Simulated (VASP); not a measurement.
Output of a VASP run:

**OSZICAR**
```
...
DAV:  14    -0.441524123924E+02   -0.68218E-03   -0.21728E-03   808   0.525E-01    0.656E-02
DAV:  15    -0.441526821821E+02   -0.26979E-03   -0.10662E-03   832   0.381E-01    0.313E-02
DAV:  16    -0.441530885455E+02   -0.40636E-03   -0.62438E-04   888   0.246E-01    0.317E-02
DAV:  17    -0.441531838630E+02   -0.95318E-04   -0.49762E-05   968   0.677E-02    0.108E-02
DAV:  18    -0.441531479990E+02    0.35864E-04   -0.20076E-05  1032   0.326E-02    0.450E-03
DAV:  19    -0.441531452277E+02    0.27713E-05   -0.19834E-06   648   0.158E-02    0.306E-03
DAV:  20    -0.441531343775E+02    0.10850E-04   -0.52102E-07   504   0.840E-03    0.178E-03
DAV:  21    -0.441531339525E+02    0.42496E-06   -0.10970E-07   480   0.386E-03
   1 F= -.44153134E+02 E0= -.44153134E+02  d E =-.441531E+02
       N       E                     dE             d eps       ncg     rms          rms(c)
DAV:   1    -0.442164613286E+02   -0.63327E-01   -0.29183E+00   856   0.161E+01    0.305E+00
DAV:   2    -0.441603484347E+02    0.56113E-01   -0.17246E-01   800   0.418E+00    0.108E+00
DAV:   3    -0.441453088661E+02    0.15040E-01   -0.76876E-02   968   0.226E+00    0.383E-01
DAV:   4    -0.441453146790E+02   -0.58129E-05   -0.13649E-02   896   0.113E+00    0.192E-01
DAV:   5    -0.441447044406E+02    0.61024E-03   -0.18736E-02   816   0.114E+00    0.151E-01
DAV:   6    -0.441480985420E+02   -0.33941E-02   -0.18851E-03  1048   0.357E-01    0.109E-01
DAV:   7    -0.441497596524E+02   -0.16611E-02   -0.11664E-03   904   0.295E-01    0.292E-02
DAV:   8    -0.441498708838E+02   -0.11123E-03   -0.11578E-04  1224   0.963E-02    0.181E-02
DAV:   9    -0.441498451661E+02    0.25718E-04   -0.23122E-05   792   0.548E-02    0.106E-02
DAV:  10    -0.441498767770E+02   -0.31611E-04   -0.12859E-05  1048   0.323E-02    0.409E-03
DAV:  11    -0.441498686775E+02    0.80995E-05   -0.28320E-06   776   0.174E-02    0.171E-03
DAV:  12    -0.441498752485E+02   -0.65711E-05   -0.39307E-07   456   0.680E-03    0.110E-03
DAV:  13    -0.441498742095E+02    0.10390E-05   -0.18117E-07   456   0.439E-03    0.561E-04
DAV:  14    -0.441498746542E+02   -0.44467E-06   -0.26923E-08   416   0.139E-03
   2 F= -.44149875E+02 E0= -.44149875E+02  d E =0.325930E-02
       N       E                     dE             d eps       ncg     rms          rms(c)
DAV:   1    -0.441778834242E+02   -0.28009E-01   -0.95890E-01   864   0.934E+00    0.170E+00
DAV:   2    -0.441604871416E+02    0.17396E-01   -0.61538E-02   816   0.247E+00    0.627E-01
DAV:   3    -0.441552182843E+02    0.52689E-02   -0.25444E-02   968   0.130E+00    0.205E-01
DAV:   4    -0.441556390795E+02   -0.42080E-03   -0.44933E-03   848   0.647E-01    0.108E-01
DAV:   5    -0.441561456000E+02   -0.50652E-03   -0.44742E-03   864   0.517E-01    0.848E-02
DAV:   6    -0.441561983565E+02   -0.52756E-04   -0.46522E-04  1280   0.158E-01    0.642E-02
DAV:   7    -0.441568436831E+02   -0.64533E-03   -0.45778E-04   792   0.185E-01    0.202E-02
DAV:   8    -0.441568418160E+02    0.18671E-05   -0.19651E-05  1040   0.435E-02    0.848E-03
DAV:   9    -0.441568619230E+02   -0.20107E-04   -0.57146E-06   808   0.261E-02    0.570E-03
DAV:  10    -0.441568574472E+02    0.44758E-05   -0.15362E-06   584   0.127E-02    0.341E-03
DAV:  11    -0.441568616299E+02   -0.41827E-05   -0.94565E-07   432   0.111E-02    0.120E-03
DAV:  12    -0.441568596393E+02    0.19906E-05   -0.18492E-07   416   0.469E-03    0.266E-04
DAV:  13    -0.441568596294E+02    0.99135E-08   -0.38419E-08   408   0.189E-03
   3 F= -.44156860E+02 E0= -.44156860E+02  d E =-.372568E-02
```

File OUTCAR:
```
------------------------ aborting loop because EDIFF is reached ----------------------------------------
  FORCE on cell =-STRESS in cart. coord.  units (eV):
  Direction    XX          YY          ZZ          XY          YZ          ZX
  --------------------------------------------------------------------------------------
  Total        0.0245257      0.0245257     -0.0389815      0.0000000     -0.0000000     -0.0000000
  in kB        0.5464995      0.5464995     -0.8686136      0.0000000     -0.0000000     -0.0000000
  external PRESSURE =       0.0747951 kB  Pullay stress =       0.0000000 kB
  volume of cell :       71.90
      direct lattice vectors                 reciprocal lattice vectors
     3.689997594 -0.000000000  0.000000000     0.271002887  0.156463589  0.000000000
    -1.844998797  3.195631679 -0.000000000     0.000000000  0.312927177  0.000000000
     0.000000000  0.000000000  6.097611944    -0.000000000 -0.000000000  0.163998629
 POSITION                                       TOTAL-FORCE (eV/Angst)
 -----------------------------------------------------------------------------------
     -0.00000      0.00000     -0.00000         0.000000      0.000000      0.000000
     -0.00000      2.13042      1.43753         0.000000      0.000000     -0.008483
      1.84500      1.06521      4.66008        -0.000000     -0.000000      0.008483
 -----------------------------------------------------------------------------------
    total drift:                               -0.000000     -0.000000      0.000000
  FREE ENERGIE OF THE ION-ELECTRON SYSTEM (eV)
  ---------------------------------------------------
  free  energy   TOTEN  =       -44.1568596294 eV

  energy  without entropy=      -44.1568596294  energy(sigma->0) =      -44.15685963

 reached required accuracy - stopping structural energy minimisation
```
(Selected blocks of OUTCAR.)

POSCAR:
```
ZrS2
1
    3.7035621191     0.0000000000    -0.0000000000
   -1.8517810595     3.2073789025     0.0000000000
    0.0000000000     0.0000000000     6.1208310266
Zr S
1 2
Direct
  0.0000000000   0.0000000000   0.0000000000
  0.3333330000   0.6666670000   0.2363572993
  0.6666670000   0.3333330000   0.7636427007
```

Question: Write an INCAR and KPOINTS that could have produced this output.

Answer: One answer among several that fit: the input of the run itself, r2SCAN meta-GGA, plane waves, VASP's PBE PAW potentials (set 64).

File KPOINTS:
```
Automatic mesh
0
Gamma
6 6 4
0 0 0
```

INCAR:
```
SYSTEM = ZrS2
PREC = Accurate; ENCUT = 480; LREAL = .False.
LASPH = .True.
EDIFF = 1E-6; NELM = 100; ALGO = Normal
LMAXMIX = 4; LMIXTAU = .True.
ISMEAR = 0; SIGMA = 0.05
METAGGA = R2SCAN
IBRION = 2; NSW = 60; ISIF = 3
EDIFFG = -0.02
LWAVE = .False.; LCHARG = .False.
```

POTCAR, in this order: Zr_sv S (PBE.64 set). Program: vasp_std.

The compound is ZrS2 in the 1T layered structure. This run relaxes it. Symmetry was kept, so distortions that lower it aren't found. The start is the result of an earlier pass.
